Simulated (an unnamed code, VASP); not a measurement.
# Sr11Gd2Ge26O66: VASP beside the unnamed code, part 2 of 2

Wanted: the spread between two codes on one cell, functional and k mesh. Of the first pair: The structure shown is frame 19 of the unnamed code's trajectory.

VASP 6.6.1 and the unnamed code.

So far. Step 5 (unnamed code: dynamics, PBE): This is the run of step 2 again, met here at its other cell.

**6. VASP: single point, PBE, pair 2**

Level of this step: PBE, spin-polarised from an antiferromagnetic start; plane waves and PAW (Ge_d, Sr_sv, Gd, O) (VASP).

The same cell, functional, mesh and smearing now go to VASP, with its own data sets.

Contents of INCAR:

```
SYSTEM = Sr11Gd2Ge26O66
PREC = Accurate
ENCUT = 520
EDIFF = 1E-06
NELM = 200
ISMEAR = 0
SIGMA = 0.05
LREAL = Auto
ALGO = Normal
GGA = PE
NBANDS = 528
ISPIN = 2
MAGMOM = -0 0 0 0 -0 -0 -0 -0 0 -0 0 0 0 -0 0 -0 -0 0 -0 0 -0 -0 -0 -0 0 -0 -0 -0 -0 0 -0 -0 0 -0 -0 0 0 -6.74 6.8 -0 -0 0 0 -0 -0 -0 -0 -0 0 -0 -0 -0 -0 -0 0 0 -0 0 -0 -0 -0 -0 -0 0 0 -0 -0 0 -0 0 0 -0 0 0 -0 -0 0 -0 0 0 -0 0 -0 0 0 -0 0 -0 -0 0 0 0 0 0 0 0 0 0 0 0 -0 -0 0 -0 0
LASPH = .TRUE.
LMAXMIX = 6
AMIX = 0.2
BMIX = 1E-04
AMIX_MAG = 0.8
BMIX_MAG = 1E-04
LORBIT = 11
LWAVE = .FALSE.
LCHARG = .FALSE.
ISIF = 2
GGA_COMPAT = .FALSE.
NCORE = 2
```

Contents of POSCAR:

```
Sr11Gd2Ge26O66
1.0
   11.3950000000      0.0000000000      0.0000000000
    0.0000000000     11.3950000000      0.0000000000
    0.0000000000      0.0000000000     11.3950000000
Ge Sr Gd O
26 11 2 66
Direct
    0.1679596314      0.9303817464      0.6472224660
    0.1561649846      0.6094953927      0.8823431330
    0.6921456779      0.1687757789      0.0137516455
    0.0626151821      0.1944449320      0.8488108820
    0.0488021062      0.6292847740      0.4147608600
    0.9153137341      0.0542957437      0.6742957437
    0.6693549803      0.9745677929      0.3282141290
    0.0063010092      0.3610530935      0.2576744186
    0.7542518649      0.8940149188      0.0480298376
    0.5516279070      0.1253707767      0.5822817025
    0.2781483107      0.3650109697      0.8033435717
    0.8992716104      0.3726107942      0.0407985959
    0.8931285652      0.5464940763      0.7762439667
    0.3643001316      0.6565949978      0.2042913559
    0.6444054410      0.9724177271      0.7938218517
    0.4348661694      0.1055901711      0.1998595875
    0.8975340061      0.1340675735      0.3799297938
    0.3001842914      0.5876524792      0.5861430452
    0.2594734533      0.2204124616      0.3558841597
    0.6861693725      0.6926283458      0.7259587538
    0.2764019307      0.1817112769      0.6089688460
    0.4324352786      0.4387099605      0.3839491005
    0.7728477402      0.7227643703      0.4364458096
    0.7815269855      0.6372970601      0.1679684072
    0.4042913559      0.7503466433      0.7928301887
    0.0773146117      0.7253620009      0.1451250548
    0.5861342694      0.4993330408      0.9609916630
    0.4154892497      0.1372795086      0.8866608161
    0.7025625274      0.3226941641      0.2563931549
    0.9915313734      0.0884686266      0.0910838087
[... 69 atom lines left out ...]
    0.1408512505      0.2898903028      0.2550416849
    0.3182097411      0.3459499781      0.4598420360
    0.7507240018      0.1154453708      0.3178060553
    0.2849670908      0.0719789381      0.3155068012
    0.1555770075      0.1909258447      0.4857920140
    0.0113032032      0.0664326459      0.3093637560
```

Contents of KPOINTS:

```
Automatic mesh
0
Gamma
1 1 1
0 0 0
```

The projector-augmented-wave data sets are Ge_d, Sr_sv, Gd and O (PBE family, release 64).

The run is started by

```console
$ mpirun -np 8 vasp_gam
```

Output:

```text
[... set-up lines as in an earlier step ...]
 entering main loop
       N       E                     dE             d eps       ncg     rms          rms(c)
DAV:   1     0.297830752474E+05    0.29783E+05   -0.28909E+05  3512   0.550E+03
DAV:   2     0.858993628132E+04   -0.21193E+05   -0.19437E+05  2656   0.152E+03
DAV:   3     0.955142403337E+03   -0.76348E+04   -0.71321E+04  2336   0.444E+02
DAV:   4    -0.599991181046E+03   -0.15551E+04   -0.14431E+04  2504   0.213E+02
[...]
DAV:  26    -0.681804375523E+03   -0.26573E-05   -0.15716E-05  3096   0.175E-02    0.130E-01
DAV:  27    -0.681804376969E+03   -0.14461E-05   -0.55839E-06  2168   0.133E-02    0.252E-02
DAV:  28    -0.681804376565E+03    0.40386E-06   -0.31079E-06  1656   0.608E-03
   1 F= -.68180438E+03 E0= -.68180438E+03  d E =-.148891E-11  mag=    -0.0000
```

Parts of OUTCAR (step 6):

```text
  Total        4.0324005      8.1252722     13.0710550      1.0293658      2.3364438      0.4792876
  in kB        4.3664777      8.7984367     14.1539689      1.1146469      2.5300141      0.5189957
  external PRESSURE =       9.1062944 kB  Pullay stress =       0.0000000 kB

 magnetization (x)
# of ion       s       p       d       f       tot
--------------------------------------------------
    1        0.000  -0.000   0.000   0.000   0.000
    2        0.000   0.000   0.000   0.000   0.001
    3        0.000   0.000   0.000   0.000   0.000
    4        0.000  -0.000   0.000   0.000  -0.000
    5       -0.001  -0.001  -0.000   0.000  -0.001
    6        0.000  -0.000   0.000   0.000   0.000
    7        0.000  -0.000  -0.000   0.000  -0.000
    8       -0.000  -0.000  -0.000   0.000  -0.000
    9        0.000   0.000   0.000   0.000   0.001
   10       -0.000  -0.000  -0.000   0.000  -0.000
   11        0.000   0.000   0.000   0.000   0.000
   12        0.000   0.000  -0.000   0.000   0.000
   13        0.000   0.000  -0.000   0.000   0.000
[...]
--------------------------------------------------
tot         -0.001  -0.004   0.001   0.008   0.004

[... 1 part as in an earlier step ...]

[... 1 further part left out ...]
[key lines of the parts left out:]
E-fermi :   2.3605
```

The run ends at a pressure of 0.91 GPa, with forces up to 4.9 eV/Å.

**7. Differences**

Forces on 9 of the 105 atoms, those with the largest forces and the largest differences (eV/Å; atoms numbered as in POSCAR):

| atom | unnamed code x, y, z | VASP x, y, z |
| --- | --- | --- |
| Ge13 | -0.152, 3.556, 2.429 | -0.143, 3.497, 2.355 |
| Ge14 | -2.500, -3.202, 0.217 | -2.443, -3.168, 0.193 |
| Ge16 | 0.597, 4.136, 1.764 | 0.562, 4.028, 1.706 |
| Ge22 | -4.944, 1.156, 0.435 | -4.787, 1.133, 0.417 |
| O60 | 2.834, -1.421, 1.995 | 2.822, -1.375, 1.985 |
| O64 | 0.131, -2.175, 0.484 | 0.005, -2.121, 0.456 |
| O83 | 2.375, -0.623, 0.403 | 2.172, -0.578, 0.425 |
| O89 | -1.367, -1.200, -3.452 | -1.313, -1.113, -3.358 |
| O98 | 1.028, -2.321, -2.509 | 1.046, -2.245, -2.435 |

The forces differ by 35 meV/Å r.m.s., which is 2.9 % of the r.m.s. force of 1.177 eV/Å (both taken over all components). VASP's last cycles still show a density residual of 3e-03, so its state may not be settled. Moments aren't recorded for both runs of this pair, so they may hold unlike magnetic states.

**8. The unnamed code: dynamics, PBE**

One frame of this run of dynamics is then solved in both programs, so the motion causes no difference.

The structure compared here is frame 56 of the unnamed code's trajectory.

This is the run of step 2 again, met here at its other cell.

**9. VASP: single point, PBE, pair 3**

The same cell, functional, mesh and smearing now go to VASP, with its own data sets.

INCAR is that of step 6.

Contents of POSCAR:

```
Sr11Gd2Ge26O66
1.0
   11.3950000000      0.0000000000      0.0000000000
    0.0000000000     11.3950000000      0.0000000000
    0.0000000000      0.0000000000     11.3950000000
Ge Sr Gd O
26 11 2 66
Direct
    0.1681526986      0.9298113208      0.6495480474
    0.1596138657      0.6110048267      0.8789030276
    0.6890039491      0.1671083809      0.0096094778
    0.0655813953      0.1906274682      0.8513119789
    0.0440895129      0.6258797718      0.4189820097
    0.9198595875      0.0560157964      0.6752259763
    0.6672136902      0.9845985081      0.3341465555
    0.9987626152      0.3597806055      0.2619482229
    0.7518385257      0.8936551119      0.0399648969
    0.5506274682      0.1258622203      0.5825010970
    0.2797191751      0.3648705573      0.8128916191
    0.8973321632      0.3738657306      0.0376042124
    0.8966301009      0.5523738482      0.7775164546
    0.3563053971      0.6538920579      0.2112066696
    0.6400351031      0.9752874068      0.7910662571
    0.4313470821      0.1046423870      0.2049495393
    0.8969635805      0.1331461167      0.3818955682
    0.3051338306      0.5902150066      0.5832294866
    0.2641509434      0.2206406319      0.3509082931
    0.6872926722      0.6995173322      0.7204212374
    0.2752523036      0.1827819219      0.6095129443
    0.4308468627      0.4438262396      0.3797806055
    0.7703817464      0.7187801667      0.4377095217
    0.7760245722      0.6375252304      0.1696445810
    0.4054848618      0.7503729706      0.7926634489
    0.0754190434      0.7225713032      0.1467836771
    0.5885914875      0.5017463800      0.9659324265
    0.4207108381      0.1393944713      0.8891268100
    0.7058797718      0.3256164985      0.2571039930
    0.9920491444      0.0909697236      0.0918209741
[... 69 atom lines left out ...]
    0.1408336990      0.2806143045      0.2516191312
    0.3203773585      0.3619482229      0.4471434840
    0.7573497148      0.1026415094      0.3187362878
    0.2926897762      0.0624045634      0.3148398420
    0.1678630978      0.2024923212      0.5004212374
    0.0089863975      0.0629398859      0.2978236068
```

KPOINTS is that of step 6.

The run is started by

```console
$ mpirun -np 8 vasp_gam
```

Output:

```text
[... set-up lines as in an earlier step ...]
 entering main loop
       N       E                     dE             d eps       ncg     rms          rms(c)
DAV:   1     0.300593423255E+05    0.30059E+05   -0.28582E+05  3488   0.551E+03
DAV:   2     0.893161347299E+04   -0.21128E+05   -0.19504E+05  2656   0.152E+03
DAV:   3     0.986838008003E+03   -0.79448E+04   -0.74368E+04  2432   0.456E+02
DAV:   4    -0.590945552408E+03   -0.15778E+04   -0.14638E+04  2464   0.215E+02
[...]
DAV:  24    -0.682122389134E+03    0.24369E-05   -0.41878E-05  3672   0.155E-02    0.353E-01
DAV:  25    -0.682122386073E+03    0.30617E-05   -0.43322E-06  2120   0.999E-03    0.917E-02
DAV:  26    -0.682122385438E+03    0.63448E-06   -0.45114E-06  2032   0.135E-02
   1 F= -.68212239E+03 E0= -.68212239E+03  d E =-.164288E-10  mag=     0.0000
```

Parts of OUTCAR (step 9):

```text
  Total        1.5779979     16.6486828     17.2890126     10.5499516     -2.2296218      3.9534910
  in kB        1.7087323     18.0279968     18.7213768     11.4239965     -2.4143421      4.2810308
  external PRESSURE =      12.8193686 kB  Pullay stress =       0.0000000 kB

 magnetization (x)
# of ion       s       p       d       f       tot
--------------------------------------------------
    1       -0.000  -0.001   0.000   0.000  -0.001
    2        0.000  -0.000   0.000   0.000   0.000
    3        0.000   0.000   0.000   0.000   0.000
    4        0.000  -0.000   0.000   0.000  -0.000
    5       -0.000  -0.000  -0.000   0.000  -0.001
    6       -0.000  -0.000   0.000   0.000  -0.000
    7        0.000  -0.000   0.000   0.000  -0.000
    8       -0.000  -0.000  -0.000   0.000  -0.000
    9        0.000   0.000   0.000   0.000   0.001
   10       -0.000  -0.000   0.000   0.000  -0.000
   11        0.000   0.000   0.000   0.000   0.000
   12        0.000   0.000  -0.000   0.000   0.000
   13        0.000   0.000  -0.000   0.000   0.000
[...]
--------------------------------------------------
tot         -0.001  -0.005   0.005   0.002   0.001

[... 1 part as in an earlier step ...]

[... 2 further parts left out ...]
[key lines of the parts left out:]
E-fermi :   2.9055
```

The run ends at a pressure of 1.28 GPa, with forces up to 6.7 eV/Å.

**10. Differences**

Forces on 8 of the 105 atoms, those with the largest forces and the largest differences (eV/Å; atoms numbered as in POSCAR):

| atom | unnamed code x, y, z | VASP x, y, z |
| --- | --- | --- |
| Ge7 | 0.935, -3.165, -0.194 | 0.973, -3.087, -0.186 |
| Ge9 | 5.012, -1.595, 4.313 | 4.941, -1.590, 4.220 |
| Ge19 | -2.244, 0.589, 3.264 | -2.224, 0.596, 3.247 |
| Ge23 | 1.780, 3.102, 1.803 | 1.754, 3.106, 1.766 |
| O42 | -0.638, 3.112, 0.680 | -0.625, 3.065, 0.689 |
| O56 | -2.384, -0.201, -1.047 | -2.302, -0.189, -1.007 |
| O83 | -3.202, 0.669, -0.026 | -3.324, 0.695, -0.009 |
| O97 | -0.123, 3.144, 0.840 | -0.118, 3.094, 0.786 |

The forces differ by 27 meV/Å r.m.s., which is 2.3 % of the r.m.s. force of 1.189 eV/Å (both taken over all components). VASP's last cycles still show a density residual of 9e-03, so its state may not be settled. Moments aren't recorded for both runs of this pair, so they may hold unlike magnetic states.

**11. Outcome**

```
r.m.s. force difference (single point, PBE, pair 1) : 2.6 % of the r.m.s. force
r.m.s. force difference (single point, PBE, pair 2) : 2.9 % of the r.m.s. force
r.m.s. force difference (single point, PBE, pair 3) : 2.3 % of the r.m.s. force
```

The r.m.s. force difference is 2.9 % of the r.m.s. force (single point, PBE, pair 2), at about the 3 % picked in this series as the mark of a large difference. Such differences can come from data sets, numerical settings and the points named under the comparisons, not from the functional's error against experiment.

[Lines on the potential files, build, host, timing and source positions are cut from VASP's logs without a mark.]

[Logs are printed without paths, hosts, clocks, repeated set-up lines and the standing remarks that a program may print on its own settings, such as how far it seeks lower states.]

[Hosts, paths, dates, database ids (printed as entryN), source tags and the programs' standing remarks are cut or masked in the printed files.]

[VASP runs that did not converge can be left out without a line of their own.]
